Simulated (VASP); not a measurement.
VASP runs on Ni (fcc) share one base input (LDA (Ceperley-Alder, Perdew-Zunger), plane waves, VASP's LDA PAW potentials (set 64)) and change the settings named in each case.

**INCAR**
```
# general
SYSTEM   =  Ni
PREC     =  Accurate
ENCUT    =  550
LREAL    =  F
LASPH    =  T

# electronic loop
EDIFF    =  1E-7
NELM     =  100
ALGO     =  Normal
LMAXMIX  =  4

# smearing
ISMEAR   =  1
SIGMA    =  0.1

# spin
ISPIN    =  2
MAGMOM   =  0.8

# ions
ISIF     =  2

# output
LWAVE    =  F
LCHARG   =  F
LORBIT   =  10
```

### KPOINTS
```
kpoints
0
gamma
15 15 15
```

POSCAR:
```
Ni
1
    0.0000000000     1.7600000000     1.7600000000
    1.7600000000     0.0000000000     1.7600000000
    1.7600000000     1.7600000000     0.0000000000
Ni
1
Direct
  0.0000000000   0.0000000000   0.0000000000
```

POTCAR, in this order: Ni (LDA.64 set). Program: vasp_std.

```
change                               electronic steps
-----------------------------------  ----------------
base run                                           14
NBANDS = 6, NEDOS = 601                            14
NBANDS = 7, NEDOS = 601                            14
NBANDS = 9, NEDOS = 601                            14
NBANDS = 13, NEDOS = 601                           14
NBANDS = 21, NEDOS = 601                           14
NBANDS = 37, NEDOS = 601                           14
NBANDS = 69, NEDOS = 601                           14
NBANDS = 133, NEDOS = 601 (crashed)                22
```

The compound is Ni in the fcc structure. The cell was not relaxed at this level.
